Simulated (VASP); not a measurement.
Input:

```
CrZrF6
1.0
    0.00000     4.11266     4.11266
    4.11266     0.00000     4.11266
    4.11266     4.11266     0.00000
Zr Cr F
1 1 6
Cartesian
  4.11266   4.11266   4.11266
  0.00000   0.00000   0.00000
  4.11266   6.13321   4.11266
  4.11266   2.09211   4.11266
  2.09211   4.11266   4.11266
  6.13321   4.11266   4.11266
  4.11266   4.11266   6.13321
  4.11266   4.11266   2.09211
```

Level of theory: PBEsol GGA, VASP's PBE PAW potentials (set 64) (plane waves; VASP). Numerical set-up: 400 eV cut-off, 5×5×5 Γ-centred mesh, Fermi-Dirac smearing of 0.10 eV, potentials Zr_sv Cr_pv F.

The run has a spin-polarised start. Other spin orders were not tried in this run.

Task: Give the spin-up energies of bands 26 and 28 to 40 at the high-symmetry points, in eV from the Fermi level.

Result: 
| band | Γ | X | U | L | W |
|---|---|---|---|---|---|
| 26 | -6.12 | -6.42 | -6.41 | -6.04 | -6.35 |
| 28 | -6.12 | -6.22 | -6.17 | -5.92 | -6.33 |
| 29 | -5.59 | -6.12 | -6.12 | -5.92 | -6.32 |
| 30 | -5.59 | -6.12 | -6.00 | -5.92 | -5.80 |
| 31 | -5.59 | -5.58 | -5.68 | -5.80 | -5.80 |
| 32 | -1.57 | -1.55 | -1.45 | -1.35 | -1.38 |
| 33 | -1.57 | -1.29 | -1.31 | -1.33 | -1.38 |
| 34 | -1.57 | -1.29 | -1.30 | -1.33 | -1.29 |
| 35 | -0.28 | -0.27 | -0.05 | 0.20 | -0.11 |
| 36 | -0.28 | -0.06 | -0.04 | 0.20 | 0.02 |
| 37 | 1.61 | 1.60 | 1.56 | 1.44 | 1.55 |
| 38 | 1.61 | 1.60 | 1.56 | 1.52 | 1.55 |
| 39 | 1.61 | 1.61 | 1.58 | 1.52 | 1.60 |
| 40 | 1.97 | 3.34 | 3.68 | 4.09 | 3.79 |

Task: Give the spin-down energies of bands 26 and 28 to 40 at the high-symmetry points, in eV from the Fermi level.

Result: 
```tsv
band	Γ	X	U	L	W
26	-6.09	-6.28	-6.38	-6.01	-6.28
28	-6.09	-6.19	-6.09	-5.89	-6.27
29	-5.56	-6.10	-6.08	-5.88	-6.27
30	-5.56	-6.10	-5.96	-5.88	-5.77
31	-5.56	-5.56	-5.66	-5.77	-5.77
32	1.05	1.09	1.30	1.52	1.44
33	1.05	1.66	1.61	1.59	1.44
34	1.05	1.66	1.64	1.59	1.66
35	2.19	2.27	2.26	2.21	2.27
36	2.40	2.27	2.27	2.24	2.37
37	2.40	2.42	2.47	2.24	2.37
38	2.68	2.63	2.70	3.04	2.66
39	2.68	2.75	2.74	3.04	2.75
40	2.68	3.87	4.22	4.29	4.42
```

It has no gap at this level: it comes out as a metal or semimetal. This rests on the cubic cell, which keeps the CrF6 octahedra undistorted and so leaves the spin-up e_g bands of high-spin Cr²⁺ (d⁴) half filled. A Jahn-Teller distortion, which could split them, was not tried, nor was a Hubbard U.

The structure comes from a computed database's ZrCrF6 entry; how it stands against other phases isn't given here. The cell was not relaxed at this level.
